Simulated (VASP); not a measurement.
A convergence study with VASP on black phosphorus (space group no. 64 when undisturbed): only the threshold of self-consistency, EDIFF (in eV), is varied, all else stays as given below, so the limit is that of these other settings. One atom is moved off its site, so that forces are finite.

```
CELL_PARAMETERS angstrom
      1.64672    -5.21380     0.00000
      1.64672     5.21380     0.00000
      0.00000     0.00000     4.35810
ATOMIC_POSITIONS crystal
  P  0.10170 0.89830 0.93087
  P  0.39830 0.60170 0.41940
  P  0.60170 0.39830 0.58060
  P  0.89830 0.10170 0.08060
```

The numbers are results of PBE GGA, VASP's PBE PAW potentials (set 64) (plane waves; VASP), not measurements. The last row used: 300 eV cut-off, 8×8×6 Γ-centred mesh, Fermi-Dirac smearing of 0.050 eV, potentials P.

Gaps are read on the run's mesh, which can miss a band edge.

```tsv
setting	E (eV/atom)	pressure (GPa)	largest force (eV/Å)	gap on the mesh (eV)	irreducible k-points
EDIFF = 1E-01	-5.3542	1.69	0.607	0.071	114
EDIFF = 1E-02	-5.3543	2.34	0.565	0.078	114
EDIFF = 1E-03	-5.3544	2.39	[?]	0.080	114
EDIFF = 1E-04	-5.3544	2.39	0.571	0.080	114
EDIFF = 1E-05	-5.3544	2.47	0.571	0.082	114
EDIFF = 1E-06	-5.3544	2.46	0.571	0.082	114
EDIFF = 1E-07	-5.3544	2.46	0.571	0.082	114
EDIFF = 1E-08	-5.3544	2.46	0.571	0.082	114
EDIFF = 1E-10	-5.3544	2.46	0.571	0.082	114
EDIFF = 1E-12	-5.3544	2.46	0.571	0.082	114
```

Task: Complete the blanks.

Result: 
- EDIFF = 1E-03, largest force (eV/Å): 0.568

Left out are rungs that failed or repeat a setting and relaxations that didn't move; long series are thinned to 24 rows.

The structure is a typed P crystal (space group no. 64). The cell was not relaxed at this level, it is distorted from the ideal structure.
